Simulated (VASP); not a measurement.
Here is a VASP 6.6.1 calculation.

The input INCAR:

```
PREC     = Accurate       # precision mode
ENCUT    = 520            # plane-wave cutoff, eV
EDIFF    = 1E-7           # SCF threshold, eV
ISMEAR   = -1             # smearing method
SIGMA    = 0.1            # smearing width, eV
LREAL    = False          # projectors in reciprocal space
LASPH    = True           # aspherical terms in the spheres
NELM     = 80             # most SCF steps
ALGO     = Fast           # electronic algorithm
ISIF     = 2              # what is computed and relaxed
LWAVE    = False          # write WAVECAR
LCHARG   = False          # write CHGCAR
NBANDS   = 53             # bands
```

Contents of KPOINTS:

```
regular mesh
0
Gamma
  4 5 1
```

Contents of POSCAR:

```
GaSiBiB3
1.0
   -3.8454240000      0.0335020000      0.0188400000
   -0.0264260000      2.9436290000      0.0203900000
    0.0793340000     -0.1088530000    -16.5402340000
B Bi Ga Si
6 2 2 2
Direct
    0.2327860954      0.3367950379      0.9149719370
    0.3876482446      0.6609173948      0.8465508649
    0.3635518866      0.4542631701      0.7356430836
    0.8750995412      0.6283398185      0.9016094769
    0.7414681052      0.3401000091      0.8052503307
    0.7849720200      0.5902160623      0.7276992803
    0.8032525058      0.6371304974      0.5589315343
    0.3220954141      0.1376679256      0.2399027926
    0.3363514570      0.1323744148      0.4465436206
    0.7949919510      0.6683304513      0.3486327283
    0.7986869291      0.6207118407      0.1427611953
    0.3300237018      0.1313824637      0.0806838969
```

Potentials or basis: VASP PAW LDA potentials, release 64 (B, Bi_d, Ga_d, Si).

Command:

```sh
$ cat potpaw_LDA.64/B/POTCAR potpaw_LDA.64/Bi_d/POTCAR potpaw_LDA.64/Ga_d/POTCAR potpaw_LDA.64/Si/POTCAR > POTCAR
$ mpirun -np 1 vasp_std > vasp.out
```

(1) What does it give for the largest force?

(2) Estimate the pressure.

(3) Estimate the band gap on the k mesh.

## Answers

(1) 5.102 eV/Å.

(2) -0.1 GPa.

(3) none (metal or under the smearing width).

Caveat: the k mesh is coarse (spacing up to 0.43 Å⁻¹), so the values aren't converged; spin-orbit coupling is left out, which moves the levels of the heavy elements.

Run time: the LDA single point behind this (12 atoms in its input) took 3.1 min on one MPI rank of Intel Xeon Platinum 8488C (Sapphire Rapids). The host was shared with other jobs, which can slow a run.
